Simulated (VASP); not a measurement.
# Tl2S (fluorite type) (Fm-3m) in VASP: a series of runs

The runs below take Tl2S (fluorite type) through single point, relaxation of cell and atoms, with PBE.

All numbers are computed with VASP 6.6.1; they aren't measurements. Logs are shortened: lines on timing, memory, paths and dates and some standing lists are left out, and cuts for length are marked.

### 1 The cell of the first run

Symmetry: Fm-3m, No. 225, cubic system. Conventional cell: a = 7.372 Å, b = 7.372 Å, c = 7.372 Å, α = 90.00°, β = 90.00°, γ = 90.00°. Within 4.2 Å of S (site symmetry m-3m) lie 8 Tl at 3.19 Å. Tl (site symmetry -43m) has 4 S at 3.19 Å and 6 Tl at 3.69 Å within 4.2 Å.

### 2 Single point, PBE

Contents of INCAR:

```
ALGO     = Normal         # electronic algorithm
EDIFF    = 1E-6           # SCF threshold, eV
ENCUT    = 500            # plane-wave cutoff, eV
GGA      = PE             # functional
GGA_COMPAT= False        
ISIF     = 2              # what is computed and relaxed
ISMEAR   = -1             # smearing method
LASPH    = True           # aspherical terms in the spheres
LCHARG   = True           # write CHGCAR
LELF     = True           # ELF
LREAL    = False          # projectors in reciprocal space
LVHAR    = True         
LWAVE    = False          # write WAVECAR
NBANDS   = 23             # bands
NELM     = 120            # most SCF steps
PREC     = Accurate       # precision mode
SIGMA    = 0.05           # smearing width, eV
```

Contents of KPOINTS:

```
k-points
0
Gamma
  10 10 10
```

Contents of POSCAR:

```
Tl2S
1.0
    0.0000000000      3.6859906502      3.6859906502
    3.6859906502      0.0000000000      3.6859906502
    3.6859906502      3.6859906502      0.0000000000
S Tl
1 2
Direct
    0.0000000000      0.0000000000      0.0000000000
    0.2500000000      0.2500000000      0.2500000000
    0.7500000000      0.7500000000      0.7500000000
```

Potentials or basis: VASP PAW PBE potentials, release 64 (S, Tl_d).

Run with:

```bash
$ cat potpaw_PBE.64/S/POTCAR potpaw_PBE.64/Tl_d/POTCAR > POTCAR
$ mpirun -np 1 vasp_std > vasp.out
```

OUTCAR:

```text
EDIFF = 1E-6
   ENCUT = 500
   GGA = PE
   ISIF = 2
   ISMEAR = -1
   LASPH = True
   LREAL = False
   NELM = 120
   PREC = Accurate

 ion  position               nearest neighbor table
   1  0.000  0.000  0.000-   3 3.19   3 3.19   3 3.19   2 3.19   3 3.19   2 3.19   2 3.19   2 3.19

   2  0.250  0.250  0.250-   1 3.19   1 3.19   1 3.19   1 3.19   3 3.69   3 3.69   3 3.69   3 3.69
                             3 3.69   3 3.69
   3  0.750  0.750  0.750-   1 3.19   1 3.19   1 3.19   1 3.19   2 3.69   2 3.69   2 3.69   2 3.69
                             2 3.69   2 3.69

  LATTYP: Found a face centered cubic cell.
 ALAT       =     7.3719813004

  Lattice vectors:

 A1 = (   0.0000000000,   3.6859906502,   3.6859906502)
 A2 = (   3.6859906502,   0.0000000000,   3.6859906502)
 A3 = (   3.6859906502,   3.6859906502,   0.0000000000)

Analysis of symmetry for initial positions (statically):
=====================================================================
 Subroutine PRICEL returns:
 Original cell was already a primitive cell.

 Routine SETGRP: Setting up the symmetry group for a
 face centered cubic supercell.

 Subroutine GETGRP returns: Found 48 space group operations
 (whereof 48 operations were pure point group operations)
 out of a pool of 48 trial point group operations.

The static configuration has the point symmetry O_h .

Analysis of symmetry for dynamics (positions and initial velocities):
=====================================================================
 Subroutine PRICEL returns:
 Original cell was already a primitive cell.

 Routine SETGRP: Setting up the symmetry group for a
 face centered cubic supercell.

 Subroutine GETGRP returns: Found 48 space group operations
 (whereof 48 operations were pure point group operations)
 out of a pool of 48 trial point group operations.

The dynamic configuration has the point symmetry O_h .

 Subroutine INISYM returns: Found 48 space group operations
 (whereof 48 operations are pure point group operations),
 and found     1 'primitive' translations

----------------------------------------------------------------------------------------

                                     Primitive cell

  volume of cell :     100.1596

  direct lattice vectors                    reciprocal lattice vectors
     0.000000000  3.685990650  3.685990650    -0.135648743  0.135648743  0.135648743
     3.685990650  0.000000000  3.685990650     0.135648743 -0.135648743  0.135648743
     3.685990650  3.685990650  0.000000000     0.135648743  0.135648743 -0.135648743

  length of vectors
     5.212777968  5.212777968  5.212777968     0.234950516  0.234950516  0.234950516

  position of ions in fractional coordinates (direct lattice)
     0.000000000  0.000000000  0.000000000
     0.250000000  0.250000000  0.250000000
     0.750000000  0.750000000  0.750000000

  ion indices of the primitive-cell ions
   primitive index   ion index
                 1           1
                 2           2
                 3           3

----------------------------------------------------------------------------------------

 KPOINTS: k-points

Automatic generation of k-mesh.
 Grid dimensions read from file:
 generate k-points for:   10   10   10

 Generating k-lattice:

  Cartesian coordinates                     Fractional coordinates (reciprocal lattice)
    -0.013564874  0.013564874  0.013564874     0.100000000  0.000000000  0.000000000
     0.013564874 -0.013564874  0.013564874     0.000000000  0.100000000  0.000000000
     0.013564874  0.013564874 -0.013564874     0.000000000  0.000000000  0.100000000

  Length of vectors
     0.023495052  0.023495052  0.023495052

  Shift w.r.t. Gamma in fractional coordinates (k-lattice)
     0.000000000  0.000000000  0.000000000

 Subroutine IBZKPT returns following result:
 ===========================================

 Found     47 irreducible k-points:

 Following reciprocal coordinates:
            Coordinates               Weight
  0.000000  0.000000  0.000000      1.000000
  0.100000  0.000000  0.000000      8.000000
  0.200000  0.000000  0.000000      8.000000
  0.300000  0.000000  0.000000      8.000000
  0.400000  0.000000  0.000000      8.000000
  0.500000  0.000000  0.000000      4.000000
[... 16 lines left out ...]
  0.300000  0.300000  0.000000      6.000000
  0.400000  0.300000  0.000000     24.000000
 [... further k-points ...]
   k-points           NKPTS =     47   k-points in BZ     NKDIM =     47   number of bands    NBANDS=     23
   number of dos      NEDOS =    301   number of ions     NIONS =      3
   total plane-waves  NPLWV =  64000
   dimension x,y,z NGX =    40 NGY =   40 NGZ =   40
   dimension x,y,z NGXF=    80 NGYF=   80 NGZF=   80
   ions per type =               1   2
   NGX,Y,Z   is equivalent  to a cutoff of  12.76, 12.76, 12.76 a.u.
   NGXF,Y,Z  is equivalent  to a cutoff of  25.51, 25.51, 25.51 a.u.
 SYSTEM =  unknown system
   PREC   = accura    normal or accurate (medium, high low for compatibility)
   ISTART =      0    job   : 0-new  1-cont  2-samecut
   ICHARG =      2    charge: 1-file 2-atom 10-const
   ISPIN  =      1    spin polarized calculation?
   LNONCOLLINEAR =      F non collinear calculations
   LSORBIT =      F    spin-orbit coupling
   LASPH  =      T    aspherical Exc in radial PAW
   ENCUT  =  500.0 eV  36.75 Ry    6.06 a.u.   9.50  9.50  9.50*2*pi/ulx,y,z
   NELM   =    120;   NELMIN=  2; NELMDL= -5     # of ELM steps
   EDIFF  = 0.1E-05   stopping-criterion for ELM
   LREAL  =      F    real-space projection
[... 7 lines left out ...]
   TEBEG  =    0.0;   TEEND  =   0.0 temperature during run
   PSTRESS=    0.0 pullay stress
   NELECT =      32.0000    total number of electrons
   NUPDOWN=      -1.0000    fix difference up-down
   EMIN   =  10.00;   EMAX   =-10.00  energy-range for DOS
   EFERMI =   0.00;   METHOD = LEGACY
   ISMEAR =    -1;   SIGMA  =   0.05  broadening in eV -4-tet -1-fermi 0-gaus
   EFERMI_NEDOS =   21; number of points for ismear=-14 and -15
   IALGO  =     38    algorithm
   IMIX   =      4    mixing-type and parameters
     AMIX     =   0.40;   BMIX     =  1.00
     AMIX_MAG =   1.60;   BMIX_MAG =  1.00
  volume/ion in A,a.u.               =      33.39       225.30
  Fermi-wavevector in a.u.,A,eV,Ry     =   1.119165  2.114914 17.041694  1.252529
  Thomas-Fermi vector in A             =   2.255801
   LORBIT       =      0    0 simple, 1 ext, 2 COOP (PROOUT), +10 PAW based schemes
   GGA     = PE    functional components
   LHFCALC =     F    Hartree Fock is set to
   AEXX    =    0.0000 exact exchange contribution
   IVDW    =     0    specifies the selected vdW correction
   LEPSILON=     F    determine dielectric tensor
   LRPA    =     F    only Hartree local field effects (RPA)
 non-spin polarized calculation
  energy-cutoff  :      500.00
  volume of cell :      100.16
 maximum number of plane-waves:      2637
 NGX is ok and might be reduce to    40
   NGX = 19   NGY = 19   NGZ = 19

 number of electron      31.9999996 magnetization

 Free energy of the ion-electron system (eV)
  ---------------------------------------------------
  ext. energy  EPLUGINS =         0.00000000
  ---------------------------------------------------
  free energy    TOTEN  =        -9.27117559 eV

  energy without entropy =       -9.26912641  energy(sigma->0) =       -9.27015100

 E-fermi :   3.7511     XC(G=0):  -8.5822

 val. band max:        3.7428161198   @ k =  -0.4000   0.5000   0.1000
 cond. band min:       3.7519080236   @ k =  -0.4000   0.5000   0.1000
 fundamental gap:      0.0090919038
 Fermi energy:         3.7511180688

 k-point     1 :       0.0000    0.0000    0.0000
  band No.  band energies     occupation
      1      -8.3165      2.00000
      2      -7.6041      2.00000
      3      -7.6041      2.00000
      4      -7.5073      2.00000
      5      -7.5073      2.00000
      6      -7.5073      2.00000
[... 15 lines left out ...]
     22       9.1683      0.00000
     23      10.8294      0.00000

 k-point     2 :       0.1000    0.0000    0.0000
  band No.  band energies     occupation
      1      -8.3143      2.00000
      2      -7.5942      2.00000
      3      -7.5942      2.00000
      4      -7.5004      2.00000
      5      -7.5004      2.00000
      6      -7.4720      2.00000
[... 15 lines left out ...]
     22       8.8835      0.00000
     23      11.4461      0.00000

 k-point     3 :       0.2000    0.0000    0.0000
  band No.  band energies     occupation
      1      -8.3090      2.00000
      2      -7.5654      2.00000
      3      -7.5654      2.00000
      4      -7.4808      2.00000
      5      -7.4808      2.00000
      6      -7.3850      2.00000
[... 15 lines left out ...]
     22       8.4676      0.00000
     23      12.2283      0.00000

 k-point     4 :       0.3000    0.0000    0.0000
  band No.  band energies     occupation
      1      -8.3031      2.00000
      2      -7.5197      2.00000
      3      -7.5197      2.00000
      4      -7.4514      2.00000
      5      -7.4514      2.00000
      6      -7.3492      2.00000
[... 15 lines left out ...]
     22       8.2780      0.00000
     23      11.9058      0.00000

 k-point     5 :       0.4000    0.0000    0.0000
  band No.  band energies     occupation
      1      -8.2985      2.00000
      2      -7.4612      2.00000
      3      -7.4612      2.00000
      4      -7.4169      2.00000
      5      -7.4169      2.00000
      6      -7.3610      2.00000
[... 434 lines left out ...]
 k-point    22 :      -0.2000    0.2000    0.0000
  band No.  band energies     occupation
      1      -8.3046      2.00000
      2      -7.5542      2.00000
      3      -7.4722      2.00000
      4      -7.4547      2.00000
      5      -7.4125      2.00000
      6      -7.3683      2.00000
[... 15 lines left out ...]
     22      10.4302      0.00000
     23      11.2577      0.00000

 k-point    23 :       0.3000    0.3000    0.0000
  band No.  band energies     occupation
      1      -8.3146      2.00000
      2      -7.5902      2.00000
      3      -7.4513      2.00000
      4      -7.4100      2.00000
      5      -7.4100      2.00000
      6      -7.3647      2.00000
[... 15 lines left out ...]
     22      10.1136      0.00000
     23      11.2798      0.00000

 k-point    24 :       0.4000    0.3000    0.0000
  band No.  band energies     occupation
      1      -8.3154      2.00000
      2      -7.5780      2.00000
      3      -7.4150      2.00000
      4      -7.4117      2.00000
      5      -7.3910      2.00000
      6      -7.3873      2.00000
[... 15 lines left out ...]
     22       9.8456      0.00000
     23      11.0260      0.00000

 [... further k-points ...]

------------------------ aborting loop because EDIFF is reached ----------------------------------------

  FORCE on cell =-STRESS in cart. coord.  units (eV):
  Direction    XX          YY          ZZ          XY          YZ          ZX
  --------------------------------------------------------------------------------------
  -------------------------------------------------------------------------------------
  Total       -0.0248706     -0.0248706     -0.0248706      0.0000000      0.0000000      0.0000000
  in kB       -0.3978368     -0.3978368     -0.3978368      0.0000000      0.0000000      0.0000000
  external PRESSURE =      -0.3978368 kB  Pullay stress =       0.0000000 kB

 VOLUME and BASIS-vectors are now :
 -----------------------------------------------------------------------------
  energy-cutoff  :      500.00
  volume of cell :      100.16
      direct lattice vectors                 reciprocal lattice vectors
     0.000000000  3.685990650  3.685990650    -0.135648743  0.135648743  0.135648743
     3.685990650  0.000000000  3.685990650     0.135648743 -0.135648743  0.135648743
     3.685990650  3.685990650  0.000000000     0.135648743  0.135648743 -0.135648743

 POSITION                                       TOTAL-FORCE (eV/Angst)
 -----------------------------------------------------------------------------------
      0.00000      0.00000      0.00000         0.000000      0.000000     -0.000000
      1.84300      1.84300      1.84300        -0.000000     -0.000000      0.000000
      5.52899      5.52899      5.52899         0.000000      0.000000      0.000000
 -----------------------------------------------------------------------------------
    total drift:                               -0.000000     -0.000000      0.000000

  FREE ENERGIE OF THE ION-ELECTRON SYSTEM (eV)
  ---------------------------------------------------
  free  energy   TOTEN  =        -9.2711755863 eV

  energy  without entropy=       -9.2691264128  energy(sigma->0) =       -9.27015100
```

Wall time 2.7 min (1 thread of Intel Xeon 8481C, shared host); peak memory 0.29 GiB.

What came out:

- Free energy: -9.2712 eV
- Pressure: 0.0 GPa
- Band gap on the k mesh: 0.01 eV

Caveat: spin-orbit coupling is left out, which moves the levels of the heavy elements. A k mesh can miss the band edges.

### 3 Relaxation of cell and atoms, PBE

This run uses another cell than the first one, of 23.09 Å³/atom.

Contents of INCAR:

```
SYSTEM = Tl2S
  ALGO = Normal
  EDIFF = 1E-7
  EDIFFG = -0.005
  ENCUT = 500
  GGA = PE
  GGA_COMPAT = .FALSE.
  IBRION = 2
  ISIF = 3
  ISMEAR = -1
  LASPH = .TRUE.
  LCHARG = .FALSE.
  LREAL = .FALSE.
  LWAVE = .FALSE.
  NELM = 120
  NELMIN = 4
  NSW = 100
  PREC = Accurate
  SIGMA = 0.05
```

Contents of KPOINTS:

```
k-points
0
G
  10 10 10
  0 0 0
```

Contents of POSCAR:

```
Tl2S
1.0
    0.0000000000      3.2595471730      3.2595471730
    3.2595471730      0.0000000000      3.2595471730
    3.2595471730      3.2595471730      0.0000000000
S Tl
1 2
Direct
    0.0000000000      0.0000000000      0.0000000000
    0.2500000000      0.2500000000      0.2500000000
    0.7500000000      0.7500000000      0.7500000000
```

Potentials or basis: VASP PAW PBE potentials, release 64 (S, Tl_d).

Run with:

```bash
$ cat potpaw_PBE.64/S/POTCAR potpaw_PBE.64/Tl_d/POTCAR > POTCAR
$ mpirun -np 1 vasp_std > vasp.out
```

Wall time 4.4 min (1 thread of Intel Xeon 8481C, shared host); peak memory 0.24 GiB.

Results (log left out):

* Free energy: -9.2622 eV
* Relaxed volume: 33.26 Å³/atom
* Relaxed cell: a = 5.206 Å, b = 5.206 Å, c = 5.206 Å, α = 60.00°, β = 60.00°, γ = 60.00°
* Space group after relaxing (to 0.1 Å): Fm-3m (No. 225)
* Energy gained by relaxing: 458.2 meV/atom
* Ionic steps: 4
* Pressure after relaxing: 0.0 GPa
* Band gap on the k mesh: zero (filled and empty bands touch)

The path:
| step | energy change (eV) | largest force (eV/Å) | pressure (GPa) | volume (Å³) |
| --- | --- | --- | --- | --- |
| 1 | 0.0000 | 0.0000 | 20.25 | 69.26 |
| 2 | -1.3678 | 0.0000 | -0.70 | 102.82 |
| 3 | -1.3741 | 0.0000 | 0.22 | 98.89 |
| 4 | -1.3747 | 0.0000 | 0.00 | 99.78 |

Final structure:
```
CELL_PARAMETERS angstrom
0.00000 3.68138 3.68138
3.68138 0.00000 3.68138
3.68138 3.68138 0.00000
ATOMIC_POSITIONS crystal
S 0.00000 0.00000 0.00000
Tl 0.25000 0.25000 0.25000
Tl 0.75000 0.75000 0.75000
```

Levels at points of the mesh, in eV from the Fermi level:
```csv
k point,band 14,band 15,band 16,band 17,band 18,band 19
"(0.00, 0.00, 0.00)",-1.82,-1.82,-1.82,1.23,1.23,1.23
"(0.50, 0.00, 0.00)",-2.22,-2.22,-0.27,2.08,2.08,3.01
"(0.50, 0.50, 0.00)",-2.94,-2.94,-0.29,0.18,3.30,3.30
```

Caveat: the volume moved by over 15 % at a fixed basis, so the end points are rough; spin-orbit coupling is left out, which moves the levels of the heavy elements.

The gap in the log of VASP goes by the Fermi energy; the results here count the filled bands.